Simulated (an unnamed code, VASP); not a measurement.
# AlN: VASP beside the unnamed code, part 2 of 2

Wanted: the spread between two codes on one cell, functional and k mesh. The cell is generated by rule, not measured, and may not be a known phase. Of the first pair: The structure shown is the start of the unnamed-code relaxation below; VASP solves that cell, so the two are compared at the walk's first step.

VASP 6.6.1 and the unnamed code.

So far: Starting point; the unnamed code: relaxation, LDA; VASP: single point, LDA, start cell, pair 1.

### Step 3. VASP: single point, LDA, start cell, pair 1 (continued)

Level of this step: LDA; plane waves and PAW (Al, N); invented cell (VASP).

Numbers of over 12 decimals in the logs are rounded to 6 here.

From OUTCAR (step 3):

```text
ion  position               nearest neighbor table
   1  0.000  0.000  0.000-   4 1.86   6 1.96   6 1.96   6 1.96   3 3.10   2 3.10   3 3.10   2 3.10
                             2 3.10   3 3.10
   2  0.333  0.667  0.333-   5 1.86   4 1.96   4 1.96   4 1.96   1 3.10   1 3.10   3 3.10   3 3.10
                             1 3.10   3 3.10
   3  0.667  0.333  0.667-   6 1.86   5 1.96   5 1.96   5 1.96   1 3.10   1 3.10   2 3.10   2 3.10
                             1 3.10   2 3.10
   4  0.000  0.000  0.250-   1 1.86   2 1.96   2 1.96   2 1.96
   5  0.333  0.667  0.583-   2 1.86   3 1.96   3 1.96   3 1.96
   6  0.667  0.333  0.917-   3 1.86   1 1.96   1 1.96   1 1.96

  LATTYP: Found a hexagonal cell.
 ALAT       =     3.2170000000
 C/A-ratio  =     2.3126310227

 Subroutine GETGRP returns: Found  6 space group operations
 (whereof  6 operations were pure point group operations)

The static configuration has the point symmetry C_3v.

 Found     35 irreducible k-points:

   k-points           NKPTS =     35   k-points in BZ     NKDIM =     35   number of bands    NBANDS=     18

   dimension x,y,z NGX =    24 NGY =   24 NGZ =   56
   dimension x,y,z NGXF=    48 NGYF=   48 NGZF=  112

   ENCUT  =  520.0 eV  38.22 Ry    6.18 a.u.   5.98  5.98 13.83*2*pi/ulx,y,z

   NELECT =      24.0000    total number of electrons

 k-points in reciprocal lattice and weights: Automatic mesh
   0.00000000  0.00000000  0.00000000       0.004
   0.12500000 -0.00000000  0.00000000       0.023
   0.25000000 -0.00000000  0.00000000       0.023
   0.37500000 -0.00000000  0.00000000       0.023
   0.50000000 -0.00000000  0.00000000       0.012
   0.12500000  0.12500000  0.00000000       0.023
   0.25000000  0.12500000  0.00000000       0.047
   0.37500000  0.12500000  0.00000000       0.047
   0.25000000  0.25000000  0.00000000       0.023
[...]
0.25000000  0.25000000  0.50000000       0.023
   0.37500000  0.25000000  0.50000000       0.023

 average (electrostatic) potential at core
       1 -70.7864       2 -70.7864       3 -70.7864       4 -60.6008       5 -60.6008
       6 -60.6008

 E-fermi :   6.7797

 k-point     1 :       0.0000    0.0000    0.0000
  band No.  band energies     occupation
    ...
      8       4.5621      2.00000
      9       4.5621      2.00000
     10       5.0313      2.00000
     11       5.0313      2.00000
     12       5.2783      2.00000
     13       8.7141      0.00000
     14      11.1155      0.00000
     15      11.1155      0.00000
     16      15.0740      0.00000
     17      15.0740      0.00000
    ...

 k-point     2 :       0.1250   -0.0000    0.0000
  band No.  band energies     occupation
    ...
      8       4.1774      2.00000
      9       4.2338      2.00000
     10       4.6570      2.00000
     11       4.9005      2.00000
     12       5.1810      2.00000
     13       9.6202      0.00000
     14      11.3418      0.00000
     15      11.7113      0.00000
     16      14.0771      0.00000
     17      14.1511      0.00000
    ...

 k-point     3 :       0.2500   -0.0000    0.0000
  band No.  band energies     occupation
    ...
      8       3.5496      2.00000
      9       3.6886      2.00000
     10       4.5010      2.00000
     11       4.6071      2.00000
     12       4.8672      2.00000
     13      10.2532      0.00000
     14      10.9751      0.00000
     15      12.4194      0.00000
     16      13.3922      0.00000
     17      14.4661      0.00000
    ...

  Total       -8.8271797     -8.8271814      0.5060626      0.0000000      0.0000000     -0.0000000
  in kB     -212.1008181   -212.1008601     12.1597492      0.0000000      0.0000000     -0.0000000
  external PRESSURE =    -137.3473097 kB  Pullay stress =       0.0000000 kB

  energy-cutoff  :      520.00
  volume of cell :       66.68
      direct lattice vectors                 reciprocal lattice vectors
     3.217000000  0.000000000  0.000000000     0.310848617  0.179468515  0.000000000
    -1.608500000  2.786004000  0.000000000     0.000000000  0.358937030  0.000000000
     0.000000000  0.000000000  7.439734000     0.000000000  0.000000000  0.134413408

 POSITION                                       TOTAL-FORCE (eV/Angst)
 -----------------------------------------------------------------------------------
      0.00000      0.00000      0.00000         0.000000      0.000000     -0.511631
     -0.00000      1.85734      2.47991         0.000000      0.000000     -0.511631
      1.60850      0.92867      4.95982        -0.000000      0.000000     -0.511631
      0.00000      0.00000      1.85993        -0.000000     -0.000000      0.511631
     -0.00000      1.85734      4.33984         0.000000     -0.000000      0.511631
      1.60850      0.92867      6.81976        -0.000000      0.000000      0.511631
 -----------------------------------------------------------------------------------
    total drift:                               -0.000000      0.000017     -0.000553

  FREE ENERGIE OF THE ION-ELECTRON SYSTEM (eV)
  ---------------------------------------------------
  free  energy   TOTEN  =       -48.7336345200 eV

  energy  without entropy=      -48.7336345200  energy(sigma->0) =      -48.73363452

 total charge
# of ion       s       p       d       tot
------------------------------------------
    1        0.369   0.425   0.000   0.794
    2        0.369   0.425   0.000   0.794
    3        0.369   0.425   0.000   0.794
    4        1.208   2.559   0.000   3.767
    5        1.208   2.559   0.000   3.767
    6        1.208   2.559   0.000   3.767
--------------------------------------------------
tot          4.731   8.951   0.000  13.682

[... 3 further parts left out ...]
```

The run ends at a pressure of -13.73 GPa, with forces up to 0.51 eV/Å.

### Step 4. Differences

Known differences besides the potentials themselves: fixed occupations in the unnamed code, narrow Gaussian smearing in VASP; the cutoff is 420 eV in the unnamed code and 520 eV in VASP; VASP's log shows a relativistic correction to its local exchange, the unnamed code's none. Total energies have different zeros and are not compared.

Forces (eV/Å; atoms numbered as in POSCAR):

| atom | unnamed code x, y, z | VASP x, y, z |
| --- | --- | --- |
| Al1 | 0.000, 0.000, -0.491 | 0.000, 0.000, -0.512 |
| Al2 | 0.000, 0.000, -0.491 | 0.000, 0.000, -0.512 |
| Al3 | 0.000, 0.000, -0.491 | 0.000, 0.000, -0.512 |
| N4 | 0.000, 0.000, 0.491 | 0.000, 0.000, 0.512 |
| N5 | 0.000, 0.000, 0.491 | 0.000, 0.000, 0.512 |
| N6 | 0.000, 0.000, 0.491 | 0.000, 0.000, 0.512 |

The forces differ by 12 meV/Å r.m.s., which is 4.1 % of the r.m.s. force of 0.295 eV/Å (both taken over all components).

### Step 5. The unnamed code: relaxation, LDA

This run makes the geometry at which the two programs are then compared. The cell compared in this pair holds 66.27 Å³, against 66.68 Å³ for the pair before.

The structure compared here is the end of the unnamed-code relaxation.

This is the run of step 2 again, met here at its other cell.

### Step 6. VASP: single point, LDA, cell relaxed in part, pair 2

The same cell, functional (in two slightly different forms) and mesh now go to VASP, with its own data sets.

INCAR

```
SYSTEM = AlN
PREC = Accurate
ENCUT = 600
EDIFF = 1E-06
NELM = 120
ISMEAR = 0
SIGMA = 0.01
LREAL = .FALSE.
ALGO = Normal
GGA = PW92
NBANDS = 18
LORBIT = 11
LWAVE = .FALSE.
LCHARG = .FALSE.
ISIF = 2
LASPH = .TRUE.
GGA_COMPAT = .FALSE.
EFERMI = MIDGAP
KPAR = 2
```

POSCAR

```
AlN
1.0
    3.2170000000      0.0000000000      0.0000000000
   -1.6085000000      2.7860037240      0.0000000000
    0.0000000000      0.0000000000      7.3938261880
Al N
3 3
Direct
    0.0000000000      0.0000000000      0.9973690823
    0.3333333333      0.6666666667      0.3307024156
    0.6666666667      0.3333333333      0.6640357490
    0.0000000000      0.0000000000      0.2526309177
    0.3333333333      0.6666666667      0.5859642510
    0.6666666667      0.3333333333      0.9192975844
```

KPOINTS

```
Automatic mesh
0
Gamma
8 8 4
0 0 0
```

PAW data sets: Al and N (LDA family, release 64).

Run with:

```console
$ mpirun -np 2 vasp_std
```

The log of the run:

```text
[banner, memory and clock lines left out]
running    2 mpi-ranks, on    1 nodes
[...]
[... a notice as in an earlier step ...]

 LDA part: xc-table for (Slater(with rela. corr.)+PW92), standard interpolation
 POSCAR, INCAR and KPOINTS ok, starting setup
[...]
entering main loop
       N       E                     dE             d eps       ncg     rms          rms(c)
DAV:   1     0.860230805533E+02    0.86023E+02   -0.12196E+04  1260   0.131E+03
DAV:   2    -0.492839647446E+02   -0.13531E+03   -0.13045E+03  1614   0.235E+02
DAV:   3    -0.560200501773E+02   -0.67361E+01   -0.67194E+01  1604   0.576E+01
DAV:   4    -0.560648479551E+02   -0.44798E-01   -0.44774E-01  1774   0.532E+00
[...]
DAV:  10    -0.487632014644E+02   -0.17979E-03   -0.12281E-03  1550   0.223E-01    0.124E-01
DAV:  11    -0.487631198363E+02    0.81628E-04   -0.25218E-04  1422   0.109E-01    0.202E-02
DAV:  12    -0.487631199082E+02   -0.71871E-07   -0.65348E-06  1708   0.177E-02
   1 F= -.48763120E+02 E0= -.48763120E+02  d E =0.000000E+00
```

Parts of OUTCAR (step 6):

```text
  Total       -8.4296893     -8.4296893      0.1212340      0.0000000      0.0000000      0.0000000
  in kB     -203.8074983   -203.8074983      2.9311173      0.0000000      0.0000000      0.0000000
  external PRESSURE =    -134.8946264 kB  Pullay stress =       0.0000000 kB

 POSITION                                       TOTAL-FORCE (eV/Angst)
 -----------------------------------------------------------------------------------
      0.00000      0.00000      7.37437         0.000000      0.000000     -0.013680
     -0.00000      1.85734      2.44516         0.000000      0.000000     -0.013680
      1.60850      0.92867      4.90976         0.000000     -0.000000     -0.013680
      0.00000      0.00000      1.86791        -0.000000      0.000000      0.013680
     -0.00000      1.85734      4.33252         0.000000     -0.000000      0.013680
      1.60850      0.92867      6.79713        -0.000000      0.000000      0.013680
 -----------------------------------------------------------------------------------
    total drift:                                0.000000      0.000000     -0.001322

  FREE ENERGIE OF THE ION-ELECTRON SYSTEM (eV)
  ---------------------------------------------------
  free  energy   TOTEN  =       -48.7631199082 eV

  energy  without entropy=      -48.7631199082  energy(sigma->0) =      -48.76311991

[... 1 part as in an earlier step ...]

[... 2 further parts left out ...]
[key lines of the parts left out:]
E-fermi :   6.8983
```

The run ends at a pressure of -13.49 GPa, with forces up to 0.014 eV/Å.

### Step 7. Comparison

What differs besides the data sets and the points named for the pairs above, as far as they apply: the cutoff is 420 eV in the unnamed code and 600 eV in VASP; the unnamed code's pressure holds a Pulay correction, VASP's none. Total energies have different zeros and are not compared.

Compared:

| quantity | unnamed code | VASP | difference |
| --- | --- | --- | --- |
| pressure (GPa) | -13.62 | -13.49 | -0.13 |
| gap on the k mesh (eV) | 2.853 | 2.837 | +0.016 |

The largest component of a force difference here is 14 meV/Å. A gap on the mesh is an upper bound, since the band edges may lie between its points.

### Step 8. Results

```
r.m.s. force difference (single point, LDA, start cell, pair 1)                   : 4.1 % of the r.m.s. force
difference in gap on the k mesh (single point, LDA, cell relaxed in part, pair 2) : 0.016 eV
r.m.s. force difference (single point, LDA, cell relaxed in part, pair 2)         : 7.8 meV/Å
```

**Reading.** The r.m.s. force difference is 4.1 % of the r.m.s. force (single point, LDA, start cell, pair 1), beyond the 3 % picked in this series as the mark of a large difference. What causes the difference of the single point, LDA, start cell, pair 1 pair stays open here. Such differences can come from data sets, numerical settings and the points named under the comparisons, not from the functional's error against experiment.

[Lines on the potential files, build, host, timing and source positions are cut from VASP's logs without a mark.]

[Logs are printed without paths, hosts, clocks, repeated set-up lines and the standing remarks that a program may print on its own settings, such as how far it seeks lower states.]

[Hosts, paths, dates, database ids (printed as entryN), source tags and the programs' standing remarks are cut or masked in the printed files.]

[VASP runs that did not converge can be left out without a line of their own.]
